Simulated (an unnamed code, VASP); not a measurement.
## Te2MoPtS2 (2H-MoTe2 under 1T-PtS2, AB): VASP beside the unnamed code

Wanted: the spread between two codes on one cell, functional and k mesh. Of the first pair: The structure shown is the start of the unnamed-code relaxation below; VASP solves that cell, so the two are compared at the walk's first step.

Method: plane waves, with VASP 6.6.1 beside it; PBE with D3(BJ), in the unnamed code.

**1. Set-up**

The cell holds 6 atoms: 2 Te, 1 Mo, 2 S and 1 Pt. Its edges and angles: a = 3.560 Å, b = 3.560 Å, c = 48.838 Å, α = 90.0°, β = 90.0°, γ = 120.0°. Vacuum lies along c.

**2. The unnamed code: relaxation, PBE with D3(BJ)**

The unnamed code runs on its default PAW (the set named soft_2) files.

The two programs are compared at the cell with which this relaxation starts, whose forces are those of its first step.

Contents of input.yaml:

```yaml
crystal:
  lattice:
    - [3.56, 0.0, 0.0]
    - [-1.78, 3.0830504375, 0.0]
    - [0.0, 0.0, 48.8381890223]
  atoms:
    - { symbol: Te, position: [0.3333333333, 0.6666666667, 0.4084918053] }
    - { symbol: Mo, position: [0.0, 0.0, 0.4471306523] }
    - { symbol: Te, position: [0.3333333333, 0.6666666667, 0.4857694994] }
    - { symbol: S, position: [0.0, 0.0, 0.5502682054] }
    - { symbol: Pt, position: [0.3333333333, 0.6666666667, 0.5708882001] }
    - { symbol: S, position: [0.6666666667, 0.3333333333, 0.5915081947] }
  periodic: [true, true, false]
kpoints:
  mp_grid: { grid: [12, 12, 1] }
hamiltonian:
  xc: pbe
  dispersion: d3bj
scf:
  occupations: { method: fermi_dirac, width: 0.05 }
  convergence: { dr2_threshold: 1.0e-09 }
relax:
  f_tol: 0.004
  max_steps: 90
  cell: {}
output:
  write_potential: true
  write_density: true
  volumetric_format: npy
```

On the command line:

```sh
$ dft run input.yaml --threads 4 --pin off --max-ram 12288MiB --backend cpu --events-out ev --progress --plain --runs-dir out
```

Numbers of over 12 decimals in the logs are rounded to 6 here.

The log of the run:

```text
Warning: relax.cell: scf.convergence.dr2_threshold = 1e-9 eV is looser than the 1.67291685436e-10 eV advised for a relaxation that steers and ends on the stress (1e-10 eV for each atom of the cell: 6, times the square of relax.cell.stress_2d_tol = 0.05 N/m over 18.9 Å (the atoms' height at the walk's start and 5 Å past either face), 2.640e-2 GPa, over a crystal's default 0.05). What an SCF threshold leaves in a stress goes as its square root, and in the free energy as the threshold itself, and one threshold admits the most on a small cell: [figures from the program's tests cut] Set scf.convergence.dr2_threshold to 1.67291685436e-10 eV or tighter. [rest of the remark cut]
Engine: dft, aarch64-unknown-linux-gnu
Pseudopotentials: kind: paw
Pseudopotential: Te, paw, valence charge 16, recommended cutoff 420 eV (normal), Te.paw
Pseudopotential: Mo, paw, valence charge 14, recommended cutoff 420 eV (normal), Mo.paw
Pseudopotential: S, paw, valence charge 6, recommended cutoff 420 eV (normal), S.paw
Pseudopotential: Pt, paw, valence charge 18, recommended cutoff 420 eV (normal), Pt.paw
Functional definition: PBE
  parameter kappa = 0.804
  parameter beta = 0.066725
  exchange = pbe_x(kappa = kappa, mu = beta*pi^2/3)
  correlation = pbe_c(beta = beta)
Crystal: 6 atoms, lattice volume = 536.031 Å³
Basis set: ecut = 420 eV, 10369 PW (Γ), exchange–correlation on 48×48×720 points (8 copies of the dense FFT grid, shifted against one another)
Bands: 46, of which v1, the nominal top of the filled ones, is band 38 counted from 1 (37 counted from 0)
Symmetry: 6 space group operations
Space group: P3m1 (ITA 156), of the structure as read, at distance tolerance 8.1e-5 Å
k-points: 19 of 144 (time reversal used)
Non-local potential: Te, projectors of the file, l = 0: 2, l = 1: 2, l = 2: 2, l = 3: 2
Non-local potential: Mo, projectors of the file, l = 0: 3, l = 1: 2, l = 2: 2, l = 3: 1
Non-local potential: S, projectors of the file, l = 0: 2, l = 1: 2, l = 2: 2
Non-local potential: Pt, projectors of the file, l = 0: 3, l = 1: 2, l = 2: 2, l = 3: 1
PAW form: soft (Blöchl's): semilocal exchange-correlation on the pseudo side does not see the compensation charge
PAW one-centre angular grid: Te, 590 points (default); XC on 64 Gauss nodes
PAW one-centre angular grid: Mo, 590 points (default); XC on 64 Gauss nodes
PAW one-centre angular grid: S, 110 points (default); XC on 64 Gauss nodes
PAW one-centre angular grid: Pt, 590 points (default); XC on 64 Gauss nodes
Initial density: superposition of atomic densities (neutral atoms: chi_scale 0, normalization atom), corrected by the library's trained network
Initial wavefunctions: pseudopotential atomic-orbital guess
Functional: x = pbe(κ = 0.804, μ = 0.219515), c = pbe(β = 0.066725)
SCF iter   1: F=—  HF=-33246.536457 eV  |F-HF|=—  |Δ(HF+E_count)|=         —  Δρ=2.45e-3  dr2=3.65e-1  ethr=1.77e-3  ⟨swp⟩=20.6  Hψ=6720  notcnv=0
preconditioner: auto → Resta (q_TF=auto, 1.970 Å⁻¹)  ε∞=2.5  [insulator: Δε(μ)=1.074 eV  Ē_g=8.171 eV  σ=0.050 eV  W_gap=1.00  n_scr=30 (ndim 8)  ℏωp=10.1 eV  f_vac=0.739  D(μ)=0.00/eV (n_scr^D=0)  ε∞_Penn≈2.5  vacuum switching on, ρ_ref=4.8e-3 e/Å³]
SCF iter   2: F=—  HF=-33246.606773 eV  |F-HF|=—  |Δ(HF+E_count)|=   7.03e-2  Δρ=4.15e-3  dr2=2.29e0  ethr=4.80e-4  ⟨swp⟩=4.6  Hψ=1586  notcnv=0  defer=21  recentre
preconditioner: auto → LDOS  [metal: Δε(μ)=0.045 eV  Ē_g=8.409 eV  σ=0.050 eV  W_gap=0.22  n_scr=30 (ndim 8)  ℏωp=10.1 eV  f_vac=0.739  D(μ)=1.77/eV (n_scr^D=12)  β→1.0]
SCF iter   3: F=—  HF=-33246.520340 eV  |F-HF|=—  |Δ(HF+E_count)|=   8.64e-2  Δρ=1.58e-3  dr2=1.42e-1  ethr=4.80e-4  ⟨swp⟩=4.1  Hψ=1518  notcnv=0  defer=29
SCF iter   4: F=—  HF=-33246.516048 eV  |F-HF|=—  |Δ(HF+E_count)|=   4.29e-3  Δρ=9.00e-4  dr2=6.53e-2  ethr=1.86e-4  ⟨swp⟩=3.7  Hψ=1353  notcnv=0  defer=22
SCF iter   5: F=—  HF=-33246.511839 eV  |F-HF|=—  |Δ(HF+E_count)|=   4.21e-3  Δρ=5.33e-4  dr2=5.30e-3  ethr=8.59e-5  ⟨swp⟩=2.7  Hψ=1178  notcnv=0  defer=22
SCF iter   6: F=—  HF=-33246.511646 eV  |F-HF|=—  |Δ(HF+E_count)|=   1.93e-4  Δρ=2.33e-4  dr2=6.69e-4  ethr=6.97e-6  ⟨swp⟩=3.0  Hψ=1345  notcnv=0  defer=22
SCF iter   7: F=—  HF=-33246.511734 eV  |F-HF|=—  |Δ(HF+E_count)|=   8.86e-5  Δρ=1.66e-4  dr2=5.23e-4  ethr=8.81e-7  ⟨swp⟩=3.1  Hψ=1734  notcnv=0  defer=22
[...]
Initial wavefunctions: pseudopotential atomic-orbital guess (no wavefunctions were taken with the density)
iter 1 solved again at ethr=1.28e-7 eV; its pass at ethr=3.10e-3 eV (dr2=9.73e-5 eV) is discarded
SCF iter   1: F=—  HF=-33247.325715 eV  |F-HF|=—  |Δ(HF+E_count)|=         —  Δρ=1.76e-5  dr2=2.50e-7  ethr=1.28e-7  ⟨swp⟩=6.4  Hψ=10399  notcnv=0
preconditioner: auto → Resta (q_TF=auto, 1.977 Å⁻¹)  ε∞=2.6  [insulator: Δε(μ)=0.672 eV  Ē_g=8.024 eV  σ=0.050 eV  W_gap=1.00  n_scr=30 (ndim 8)  ℏωp=10.3 eV  f_vac=0.735  D(μ)=0.00/eV (n_scr^D=0)  ε∞_Penn≈2.6  vacuum switching on, ρ_ref=4.7e-3 e/Å³]
SCF iter   2: F=—  HF=-33247.325752 eV  |F-HF|=—  |Δ(HF+E_count)|=   3.74e-5  Δρ=8.68e-6  dr2=5.85e-8  ethr=3.29e-10  ⟨swp⟩=4.1  Hψ=2498  notcnv=0
SCF iter   3: F=—  HF=-33247.325752 eV  |F-HF|=—  |Δ(HF+E_count)|=   6.03e-8  Δρ=1.85e-6  dr2=6.43e-8  ethr=7.70e-11  ⟨swp⟩=2.9  Hψ=1784  notcnv=0
SCF iter   4: F=—  HF=-33247.325752 eV  |F-HF|=—  |Δ(HF+E_count)|=   3.73e-9  Δρ=1.01e-6  dr2=1.79e-8  ethr=7.70e-11  ⟨swp⟩=2.9  Hψ=1340  notcnv=0
SCF iter   5: F=—  HF=-33247.325752 eV  |F-HF|=—  |Δ(HF+E_count)|=   1.08e-9  Δρ=4.52e-7  dr2=2.65e-9  ethr=2.36e-11  ⟨swp⟩=2.4  Hψ=1307  notcnv=0
SCF iter   6: F=-33247.325752 eV  HF=-33247.325752 eV  |F-HF|=3.93e-10  |Δ(HF+E_count)|=  3.35e-10  Δρ=2.26e-7  dr2=4.57e-10  ethr=1.32e-12  ⟨swp⟩=16.9  Hψ=6862  notcnv=0
SCF 9 converged in 6 iterations: F = -33247.325752 eV  dr2 = 4.57e-10
relax step   9: F+E_penalty+E_count = -33247.32575224 eV  Δ(F+E_penalty+E_count) = +5.545e-4 eV  max|allowed force component| = 1.949e-4 eV/Å  Δτ_max = 0.0000 Å  P = -0.002 N/m  Ω = 524.587 Å³  fix = [c, alpha, beta]  reactions: c -0.000 N/m  stress off target by 1.56e-3 N/m on what of the cell is left free  SCF on the basis re-selected at this cell (its energy is not comparable with the rows above)  (6 SCF iters)
basis re-selected at this cell: Δ(F+E_penalty+E_count) = +5.545e-4 eV, ΔP = -0.002 N/m vs the last step (what re-selecting the basis moved, of the pressure what is left beyond the Pulay correction that the steps carried, after the strain that the cell walked since its last selection, with what the two solves' SCF thresholds leave and, on support functions, any second-order correction that the steps lacked; it is no m [...]
WARN: The output density's exchange-correlation potential varies sharply where the density is thin. Do not read a vacuum level from v_tot or v_xc, or from such a field of the output density. On a cell that repeats whose density bears no net charge and no dipole along the vacuum's axis use v_es (v_loc + v_h of the components); under efield.dipole_correction with no amplitude use v_es + v_field, which holds any externa [...]
SCF converged after 6 iterations
Free energy (F): -33247.325752 eV
Harris-Foulkes:  -33247.325752 eV  (|F-HF|=3.93e-10)
Internal energy: -33247.325653 eV  (E = F + TS)
E sigma→0 (E₀):  -33247.325703 eV
Entropy (-TS):   -0.000099 eV (-0.017 meV/atom)
Fermi energy:    -4.747576 eV
--- Per-component energies (eV) ---
  E_band       = -2172.512896
  E_kinetic    = 1654.865519
  E_local      = -417656.704003  (includes V_loc(G=0)·N_el)
  E_nonlocal   = -221.105978
  E_hartree    = 208084.667403
  E_xc         = -888.773480
  E_vxc        = -916.030680  (∫ρ·V_xc dr)
  E_paw        = -23180.854205  (= ΣΔE_a)
  E_vpaw       = -1202.876219  (= ΣTr[D̂ρ^β])
  E_aug_tail   = -0.000104  (compensation charges beyond the density's cutoff)
  E_ewald      = 198963.004631
  E_disp       = -2.425437  (pairwise vdW)
  E_smearing   = -0.000099  (= −TS)
  E_closure    = 0.000000  (closes the sum)
  Σ components = -33247.325752   (vs F -33247.325752, Δ=0.00e0)
--- Forces (eV/Å), atoms counted from 1 ---
  atom   1  Te     0.00000000    -0.00000000    -0.00006551
  atom   2  Mo    -0.00000000     0.00000000     0.00011624
  atom   3  Te     0.00000000    -0.00000000     0.00002681
  atom   4  S     -0.00000000     0.00000000    -0.00019534
  atom   5  Pt     0.00000000     0.00000000     0.00000239
  atom   6  S      0.00000000    -0.00000000     0.00011258
  max |Σ_I F_I| component: 2.82e-6 eV/Å
--- 2D stress c σ (N/m, compression-positive) ---
       -0.001559      -0.000000       0.000000
        0.000000      -0.001559       0.000000
        0.000000       0.000000      -0.000000
  P = ½ c Tr σ = -0.0016 N/m
--- Band table (eV; the first three rows and the last of 19) ---
  k-point 0: bands = [... 34 lower, -6.1520, -5.8769, -5.8769, -5.2251, -2.9556, -2.9556, -1.8954, -1.8954, ... 4 higher]
  k-point 1: bands = [... 34 lower, -6.2226, -6.0048, -5.7273, -5.1932, -3.3746, -3.0768, -2.2865, -2.1396, ... 4 higher]
  k-point 2: bands = [... 34 lower, -6.2900, -6.2780, -5.7378, -5.3803, -4.0333, -3.3041, -2.9717, -2.7269, ... 4 higher]
  k-point 18: bands = [... 34 lower, -6.8714, -6.8490, -6.7586, -5.0605, -4.1413, -4.0526, -3.8608, -3.0805, ... 4 higher]
  the weakly bound empty levels are not read free of the cell's end (no_gap_told)
--- Relaxed structure (8 steps of the walk, 8 accepted, 1 SCFs on fresh bases) ---
  F+E_penalty+E_count = -33247.32575224 eV   max|allowed force component| = 1.949e-4 eV/Å   (the final SCF, on the basis selected at the relaxed cell)
  cell:  # Å, volume = 524.5870 Å³
    - [3.521792, -1.41399131002406e-18, 0]
    - [-1.760896, 3.049961, 0]
    - [0, 0, 48.8381890223]
  atoms:
    - { symbol: Te, position: [0.333333, 0.666667, 0.409802] }
    - { symbol: Mo, position: [-1.2183728525034396e-17, -2.1587669922548897e-17, 0.446831] }
    - { symbol: Te, position: [0.333333, 0.666667, 0.483917] }
    - { symbol: S, position: [-9.936034434806194e-18, -2.158766992254873e-17, 0.545541] }
    - { symbol: Pt, position: [0.333333, 0.666667, 0.571129] }
    - { symbol: S, position: [0.666667, 0.333333, 0.596835] }
```

The job ended after 2.3 min (4 threads of Arm Neoverse V2, shared host; peak memory 1.2 GiB).

The column dr2 measures how far the density is from self-consistency, as an energy; F and HF (Harris–Foulkes) agree once it is small.

**3. VASP: single point, PBE with D3(BJ), start cell, pair 1**

The same cell, functional, mesh and smearing now go to VASP, with its own data sets.

Lines of VASP's logs that name or quote its potential files are left out.

Contents of INCAR:

```
SYSTEM = Te2MoPtS2
PREC = Accurate
ENCUT = 400
EDIFF = 1E-06
NELM = 120
ISMEAR = -1
SIGMA = 0.05
LREAL = .FALSE.
ALGO = Normal
GGA = PE
IVDW = 12
NBANDS = 30
LASPH = .TRUE.
LORBIT = 11
LWAVE = .FALSE.
LCHARG = .FALSE.
ISIF = 2
LDIPOL = .TRUE.
IDIPOL = 3
DIPOL = 0.5 0.5 0.509
LVHAR = .TRUE.
GGA_COMPAT = .FALSE.
EFERMI = MIDGAP
NELMDL = -8
KPAR = 2
```

Contents of POSCAR:

```
Te2MoPtS2
1.0
    3.5600000000      0.0000000000      0.0000000000
   -1.7800000000      3.0830500000      0.0000000000
    0.0000000000      0.0000000000     48.8381890000
Te Mo S Pt
2 1 2 1
Direct
    0.3333333874      0.6666667748      0.4084918055
    0.3333333874      0.6666667748      0.4857695071
    0.0000000000      0.0000000000      0.4471306461
    0.0000000000      0.0000000000      0.5502682133
    0.6666666126      0.3333332252      0.5915081945
    0.3333333874      0.6666667748      0.5708882039
```

Contents of KPOINTS:

```
Automatic mesh
0
Gamma
12 12 1
0 0 0
```

Potentials, in the order of the species: Te, Mo_sv, S and Pt (PBE family, release 64).

On the command line:

```sh
$ mpirun -np 2 vasp_std
```

The log of the run:

```text
[banner, memory and clock lines left out]
running    2 mpi-ranks, on    1 nodes
 distrk:  each k-point on    1 cores,    2 groups
 distr:  one band on    1 cores,    1 groups

 POSCAR found type information on POSCAR TeMoS Pt
 POSCAR found :  4 types and       6 ions
 LDA part: xc-table for (Slater+PW92), standard interpolation
 POSCAR, INCAR and KPOINTS ok, starting setup
 FFT: planning ... GRIDC
 FFT: planning ... GRID_SOFT
 FFT: planning ... GRID
 WAVECAR not read
 entering main loop
       N       E                     dE             d eps       ncg     rms          rms(c)
DAV:   1     0.322714709158E+03    0.32271E+03   -0.17584E+04  1444   0.966E+02
DAV:   2     0.461078432054E+01   -0.31810E+03   -0.30689E+03  1614   0.214E+02
DAV:   3    -0.336004766824E+02   -0.38211E+02   -0.37416E+02  1458   0.739E+01
DAV:   4    -0.348569541707E+02   -0.12565E+01   -0.12330E+01  1626   0.142E+01
DAV:   5    -0.348848121758E+02   -0.27858E-01   -0.27692E-01  1452   0.215E+00
DAV:   6    -0.348856451737E+02   -0.83300E-03   -0.83263E-03  1630   0.368E-01
DAV:   7    -0.348856697925E+02   -0.24619E-04   -0.24617E-04  1484   0.578E-02
DAV:   8    -0.348856704370E+02   -0.64450E-06   -0.64423E-06  1326   0.807E-03    0.268E+01
DAV:   9    -0.332079089051E+02    0.16778E+01   -0.10939E+01  1182   0.245E+01    0.158E+01
DAV:  10    -0.334591178138E+02   -0.25121E+00   -0.52271E+00  1200   0.171E+01    0.899E+00
DAV:  11    -0.328777188955E+02    0.58140E+00   -0.30099E+00  1170   0.105E+01    0.409E+00
DAV:  12    -0.326483178638E+02    0.22940E+00   -0.40216E-01  1192   0.634E+00    0.969E-01
DAV:  13    -0.326506070553E+02   -0.22892E-02   -0.99337E-02  1308   0.163E+00    0.513E-01
DAV:  14    -0.326488277811E+02    0.17793E-02   -0.11513E-02  1262   0.716E-01    0.373E-01
[...]
DAV:  23    -0.326480016237E+02   -0.59702E-04   -0.97189E-06  1066   0.756E-03    0.378E-03
DAV:  24    -0.326480217895E+02   -0.20166E-04   -0.16953E-06   950   0.377E-03    0.270E-03
DAV:  25    -0.326480315995E+02   -0.98100E-05   -0.22183E-07   750   0.183E-03    0.130E-03
DAV:  26    -0.326480503933E+02   -0.18794E-04   -0.93164E-07   856   0.230E-03    0.180E-03
DAV:  27    -0.326480527164E+02   -0.23232E-05   -0.66879E-08   708   0.998E-04    0.135E-03
DAV:  28    -0.326480557613E+02   -0.30448E-05   -0.44149E-08   636   0.667E-04    0.522E-04
DAV:  29    -0.326480588613E+02   -0.31000E-05   -0.67537E-08   726   0.597E-04    0.371E-04
DAV:  30    -0.326480595220E+02   -0.66077E-06   -0.14979E-08   570   0.362E-04
   1 F= -.35030191E+02 E0= -.35030079E+02  d E =-.224761E-03
```

[end of part 1 of 2]

[Lines on the potential files, build, host, timing and source positions are cut from VASP's logs without a mark.]

[Logs are printed without paths, hosts, clocks, repeated set-up lines and the standing remarks that a program may print on its own settings, such as how far it seeks lower states.]

[Hosts, paths, dates, database ids (printed as entryN), source tags and the programs' standing remarks are cut or masked in the printed files.]

[VASP runs that did not converge can be left out without a line of their own.]
